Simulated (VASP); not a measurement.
```xyz
4
Lattice="2.2528 -3.8735 0.0000 2.2528 3.8735 0.0000 0.0000 0.0000 4.6170" Properties=species:S:1:pos:R:3 pbc="T T T"
Ga     2.2528     2.6673     4.2393
Ga     2.2528     1.2062     1.9308
Ga     2.2528    -1.2062     2.6862
Ga     2.2528    -2.6673     0.3777
```

All values below come from PBE GGA, VASP's PBE PAW potentials (set 64) (plane waves; VASP). Numerical set-up: 480 eV cut-off, 8×8×6 Γ-centred mesh, first-order Methfessel-Paxton smearing of 0.10 eV, potentials Ga_d.

Each relaxation starts from this cell; other phases were not tried.

Q: The cell is relaxed at 5 GPa. What happens?

A: The volume per atom goes from 20.14 to 18.69 Å³ (-7.2 %), and the cell becomes a = 4.3807 Å, b = 7.5836 Å, c = 4.5009 Å, α = 90.00°, β = 90.00°, γ = 90.00°, space group Cmce.

Failed runs are left out, and for metals the shear rows, which the mesh's noise covers.

The compound is Ga in the alpha structure.
